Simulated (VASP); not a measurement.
# Zr3Ag (Pm-3m) in VASP: single point with LDA

Aim: the single point of Zr3Ag with LDA.

All numbers are computed with VASP 6.6.1; they aren't measurements. Logs are shortened: lines on timing, memory, paths and dates and some standing lists are left out, and cuts for length are marked.

### Step 1. The cell of the first run

It takes space group Pm-3m (No. 221, cubic). The conventional cell has a = 4.299 Å, b = 4.299 Å, c = 4.299 Å, α = 90.00°, β = 90.00°, γ = 90.00°. Within 4.0 Å of Ag (site symmetry m-3m) lie 12 Zr at 3.04 Å. Within 4.0 Å of Zr (site symmetry 4/mmm) lie 4 Ag at 3.04 Å and 8 Zr at 3.04 Å.

### Step 2. Single point, LDA

INCAR reads:

```
SYSTEM = Zr3Ag
ALGO     = Normal         ! electronic algorithm
EDIFF    = 1E-6           ! SCF threshold, eV
ENCUT    = 500            ! plane-wave cutoff, eV
GGA_COMPAT= .False.      
ISIF     = 2              ! what is computed and relaxed
ISMEAR   = 0              ! smearing method
LASPH    = .True.         ! aspherical terms in the spheres
LCHARG   = .False.        ! write CHGCAR
LREAL    = .False.        ! projectors in reciprocal space
LWAVE    = .False.        ! write WAVECAR
NBANDS   = 32             ! bands
NELM     = 120            ! most SCF steps
PREC     = Accurate       ! precision mode
SIGMA    = 0.05           ! smearing width, eV
```

KPOINTS reads:

```
k-points
0
Gamma
  6 6 6
  0 0 0
```

POSCAR reads:

```
Zr3Ag
1.0
    4.2993549531      0.0000000000      0.0000000000
    0.0000000000      4.2993549531      0.0000000000
    0.0000000000      0.0000000000      4.2993549531
Ag Zr
1 3
Direct
    0.0000000000      0.0000000000      0.0000000000
    0.0000000000      0.5000000000      0.5000000000
    0.5000000000      0.0000000000      0.5000000000
    0.5000000000      0.5000000000      0.0000000000
```

Potentials or basis: VASP PAW LDA potentials, release 64 (Ag, Zr_sv).

Command:

```sh
$ cat potpaw_LDA.64/Ag/POTCAR potpaw_LDA.64/Zr_sv/POTCAR > POTCAR
$ mpirun -np 1 vasp_std > vasp.out
```

OUTCAR:

```text
SYSTEM = Zr3Ag
   EDIFF = 1E-6
   ENCUT = 500
   ISIF = 2
   ISMEAR = 0
   LASPH = .True.
   LREAL = .False.
   NELM = 120
   PREC = Accurate

 ion  position               nearest neighbor table
   1  0.000  0.000  0.000-   2 3.04   3 3.04   4 3.04   2 3.04   3 3.04   2 3.04   4 3.04   2 3.04
                             3 3.04   4 3.04   3 3.04   4 3.04
   2  0.000  0.500  0.500-   1 3.04   3 3.04   4 3.04   1 3.04   4 3.04   1 3.04   3 3.04   1 3.04
                             3 3.04   4 3.04   4 3.04   3 3.04
   3  0.500  0.000  0.500-   1 3.04   2 3.04   4 3.04   1 3.04   4 3.04   2 3.04   4 3.04   4 3.04
                             1 3.04   2 3.04   1 3.04   2 3.04
   4  0.500  0.500  0.000-   1 3.04   2 3.04   3 3.04   2 3.04   3 3.04   1 3.04   3 3.04   3 3.04
                             1 3.04   2 3.04   2 3.04   1 3.04

  LATTYP: Found a simple cubic cell.
 ALAT       =     4.2993549531

  Lattice vectors:

 A1 = (   4.2993549531,   0.0000000000,   0.0000000000)
 A2 = (   0.0000000000,   4.2993549531,   0.0000000000)
 A3 = (   0.0000000000,   0.0000000000,   4.2993549531)

Analysis of symmetry for initial positions (statically):
=====================================================================
 Subroutine PRICEL returns:
 Original cell was already a primitive cell.

 Routine SETGRP: Setting up the symmetry group for a
 simple cubic supercell.

 Subroutine GETGRP returns: Found 48 space group operations
 (whereof 48 operations were pure point group operations)
 out of a pool of 48 trial point group operations.

The static configuration has the point symmetry O_h .

Analysis of symmetry for dynamics (positions and initial velocities):
=====================================================================
 Subroutine PRICEL returns:
 Original cell was already a primitive cell.

 Routine SETGRP: Setting up the symmetry group for a
 simple cubic supercell.

 Subroutine GETGRP returns: Found 48 space group operations
 (whereof 48 operations were pure point group operations)
 out of a pool of 48 trial point group operations.

The dynamic configuration has the point symmetry O_h .

 Subroutine INISYM returns: Found 48 space group operations
 (whereof 48 operations are pure point group operations),
 and found     1 'primitive' translations

----------------------------------------------------------------------------------------

                                     Primitive cell

  volume of cell :      79.4712

  direct lattice vectors                    reciprocal lattice vectors
     4.299354953  0.000000000  0.000000000     0.232593031  0.000000000  0.000000000
     0.000000000  4.299354953  0.000000000     0.000000000  0.232593031  0.000000000
     0.000000000  0.000000000  4.299354953     0.000000000  0.000000000  0.232593031

  length of vectors
     4.299354953  4.299354953  4.299354953     0.232593031  0.232593031  0.232593031

  position of ions in fractional coordinates (direct lattice)
     0.000000000  0.000000000  0.000000000
     0.000000000  0.500000000  0.500000000
     0.500000000  0.000000000  0.500000000
     0.500000000  0.500000000  0.000000000

  ion indices of the primitive-cell ions
   primitive index   ion index
                 1           1
                 2           2
                 3           3
                 4           4

----------------------------------------------------------------------------------------

 KPOINTS: k-points

Automatic generation of k-mesh.
 Grid dimensions read from file:
 generate k-points for:    6    6    6

 Generating k-lattice:

  Cartesian coordinates                     Fractional coordinates (reciprocal lattice)
     0.038765505  0.000000000  0.000000000     0.166666667  0.000000000  0.000000000
     0.000000000  0.038765505  0.000000000     0.000000000  0.166666667  0.000000000
     0.000000000  0.000000000  0.038765505     0.000000000  0.000000000  0.166666667

  Length of vectors
     0.038765505  0.038765505  0.038765505

  Shift w.r.t. Gamma in fractional coordinates (k-lattice)
     0.000000000  0.000000000  0.000000000

 Subroutine IBZKPT returns following result:
 ===========================================

 Found     20 irreducible k-points:

 Following reciprocal coordinates:
            Coordinates               Weight
  0.000000  0.000000  0.000000      1.000000
  0.166667  0.000000  0.000000      6.000000
  0.333333  0.000000  0.000000      6.000000
  0.500000  0.000000  0.000000      3.000000
  0.166667  0.166667  0.000000     12.000000
  0.333333  0.166667  0.000000     24.000000
[... 12 lines left out ...]
  0.500000  0.500000  0.333333      6.000000
  0.500000  0.500000  0.500000      1.000000
   k-points           NKPTS =     20   k-points in BZ     NKDIM =     20   number of bands    NBANDS=     32
   number of dos      NEDOS =    301   number of ions     NIONS =      4
   total plane-waves  NPLWV =  32768
   dimension x,y,z NGX =    32 NGY =   32 NGZ =   32
   dimension x,y,z NGXF=    64 NGYF=   64 NGZF=   64
   ions per type =               1   3
   NGX,Y,Z   is equivalent  to a cutoff of  12.37, 12.37, 12.37 a.u.
   NGXF,Y,Z  is equivalent  to a cutoff of  24.75, 24.75, 24.75 a.u.
 SYSTEM =  Zr3Ag
   PREC   = accura    normal or accurate (medium, high low for compatibility)
   ISTART =      0    job   : 0-new  1-cont  2-samecut
   ICHARG =      2    charge: 1-file 2-atom 10-const
   ISPIN  =      1    spin polarized calculation?
   LNONCOLLINEAR =      F non collinear calculations
   LSORBIT =      F    spin-orbit coupling
   LASPH  =      T    aspherical Exc in radial PAW
   ENCUT  =  500.0 eV  36.75 Ry    6.06 a.u.   7.84  7.84  7.84*2*pi/ulx,y,z
   NELM   =    120;   NELMIN=  2; NELMDL= -5     # of ELM steps
   EDIFF  = 0.1E-05   stopping-criterion for ELM
   LREAL  =      F    real-space projection
   EDIFFG = 0.1E-04   stopping-criterion for IOM
   NSW    =      0    number of steps for IOM
   IBRION =     -1    ionic relax: 0-MD 1-quasi-New 2-CG
   NFREE  =      0    steps in history (QN), initial steepest desc. (CG)
   ISIF   =      2    stress and relaxation
   ISYM   =      2    0-nonsym 1-usesym 2-fastsym
   POTIM  = 0.5000    time-step for ionic-motion
   TEBEG  =    0.0;   TEEND  =   0.0 temperature during run
   PSTRESS=    0.0 pullay stress
   NELECT =      47.0000    total number of electrons
   NUPDOWN=      -1.0000    fix difference up-down
   EMIN   =  10.00;   EMAX   =-10.00  energy-range for DOS
   EFERMI =   0.00;   METHOD = LEGACY
   ISMEAR =     0;   SIGMA  =   0.05  broadening in eV -4-tet -1-fermi 0-gaus
   EFERMI_NEDOS =   21; number of points for ismear=-14 and -15
   IALGO  =     38    algorithm
   IMIX   =      4    mixing-type and parameters
     AMIX     =   0.40;   BMIX     =  1.00
     AMIX_MAG =   1.60;   BMIX_MAG =  1.00
  volume/ion in A,a.u.               =      19.87       134.07
  Fermi-wavevector in a.u.,A,eV,Ry     =   1.374161  2.596787 25.692116  1.888317
  Thomas-Fermi vector in A             =   2.499612
   LORBIT       =      0    0 simple, 1 ext, 2 COOP (PROOUT), +10 PAW based schemes
   GGA     = CA    functional components
   LHFCALC =     F    Hartree Fock is set to
   AEXX    =    0.0000 exact exchange contribution
   IVDW    =     0    specifies the selected vdW correction
   LEPSILON=     F    determine dielectric tensor
   LRPA    =     F    only Hartree local field effects (RPA)
 non-spin polarized calculation
 Gauss-broadening in eV      SIGMA  =   0.05
  energy-cutoff  :      500.00
  volume of cell :       79.47
 maximum number of plane-waves:      2040
 NGX is ok and might be reduce to    32
   NGX = 15   NGY = 15   NGZ = 15

 number of electron      46.9999989 magnetization

 Free energy of the ion-electron system (eV)
  ---------------------------------------------------
  ext. energy  EPLUGINS =         0.00000000
  ---------------------------------------------------
  free energy    TOTEN  =       -31.76870712 eV

  energy without entropy =      -31.75776637  energy(sigma->0) =      -31.76323675

 E-fermi :   9.5721     XC(G=0): -11.9827

 val. band max:        9.5583713015   @ k =   0.3333   0.1667   0.0000
 cond. band min:       9.5759313962   @ k =   0.5000   0.3333   0.1667
 fundamental gap:      0.0175600947
 Fermi energy:         9.5720509400

 k-point     1 :       0.0000    0.0000    0.0000
  band No.  band energies     occupation
      1     -38.6533      2.00000
      2     -38.3853      2.00000
      3     -38.3853      2.00000
      4     -17.2716      2.00000
      5     -17.2716      2.00000
      6     -17.2716      2.00000
[... 24 lines left out ...]
     31      14.4585      0.00000
     32      14.4585      0.00000

 k-point     2 :       0.1667    0.0000    0.0000
  band No.  band energies     occupation
      1     -38.6376      2.00000
      2     -38.4012      2.00000
      3     -38.3850      2.00000
      4     -17.2340      2.00000
      5     -17.2340      2.00000
      6     -17.2139      2.00000
[... 24 lines left out ...]
     31      13.8338      0.00000
     32      14.3964      0.00000

 k-point     3 :       0.3333    0.0000    0.0000
  band No.  band energies     occupation
      1     -38.5969      2.00000
      2     -38.4423      2.00000
      3     -38.3845      2.00000
      4     -17.1426      2.00000
      5     -17.1426      2.00000
      6     -17.0503      2.00000
[... 24 lines left out ...]
     31      13.0574      0.00000
     32      13.5038      0.00000

 k-point     4 :       0.5000    0.0000    0.0000
  band No.  band energies     occupation
      1     -38.5643      2.00000
      2     -38.4752      2.00000
      3     -38.3843      2.00000
      4     -17.0814      2.00000
      5     -17.0814      2.00000
      6     -16.8545      2.00000
[... 514 lines left out ...]
     31      13.4144      0.00000
     32      13.6704      0.00000

 k-point    19 :       0.5000    0.5000    0.3333
  band No.  band energies     occupation
      1     -38.4731      2.00000
      2     -38.4729      2.00000
      3     -38.4729      2.00000
      4     -17.5561      2.00000
      5     -17.1959      2.00000
      6     -17.1323      2.00000
[... 24 lines left out ...]
     31      13.0946      0.00000
     32      13.6425      0.00000

 k-point    20 :       0.5000    0.5000    0.5000
  band No.  band energies     occupation
      1     -38.4726      2.00000
      2     -38.4726      2.00000
      3     -38.4726      2.00000
      4     -17.6323      2.00000
      5     -17.1931      2.00000
      6     -17.1931      2.00000
[... 24 lines left out ...]
     31      12.6426      0.00000
     32      13.7016      0.00000

------------------------ aborting loop because EDIFF is reached ----------------------------------------

  FORCE on cell =-STRESS in cart. coord.  units (eV):
  Direction    XX          YY          ZZ          XY          YZ          ZX
  --------------------------------------------------------------------------------------
  -------------------------------------------------------------------------------------
  Total        0.0853482      0.0853482      0.0853482      0.0000000     -0.0000000      0.0000000
  in kB        1.7206596      1.7206596      1.7206596      0.0000000     -0.0000000      0.0000000
  external PRESSURE =       1.7206596 kB  Pullay stress =       0.0000000 kB

 VOLUME and BASIS-vectors are now :
 -----------------------------------------------------------------------------
  energy-cutoff  :      500.00
  volume of cell :       79.47
      direct lattice vectors                 reciprocal lattice vectors
     4.299354953  0.000000000  0.000000000     0.232593031  0.000000000  0.000000000
     0.000000000  4.299354953  0.000000000     0.000000000  0.232593031  0.000000000
     0.000000000  0.000000000  4.299354953     0.000000000  0.000000000  0.232593031

 POSITION                                       TOTAL-FORCE (eV/Angst)
 -----------------------------------------------------------------------------------
      0.00000      0.00000      0.00000         0.000000      0.000000      0.000000
      0.00000      2.14968      2.14968         0.000000      0.000000      0.000000
      2.14968      0.00000      2.14968         0.000000      0.000000      0.000000
      2.14968      2.14968      0.00000         0.000000      0.000000      0.000000
 -----------------------------------------------------------------------------------
    total drift:                                0.000000     -0.000000     -0.000000

  FREE ENERGIE OF THE ION-ELECTRON SYSTEM (eV)
  ---------------------------------------------------
  free  energy   TOTEN  =       -31.7687071225 eV

  energy  without entropy=      -31.7577663716  energy(sigma->0) =      -31.76323675
```

Wall time 61 s (1 thread of Intel Xeon (Emerald Rapids), shared host); peak memory 0.17 GiB.

Results:

```yaml
Free_energy: -31.7687 eV
Pressure: 0.2 GPa
Band_gap_on_the_k_mesh: zero (an odd number of electrons rules out a gap without spin polarisation)
```
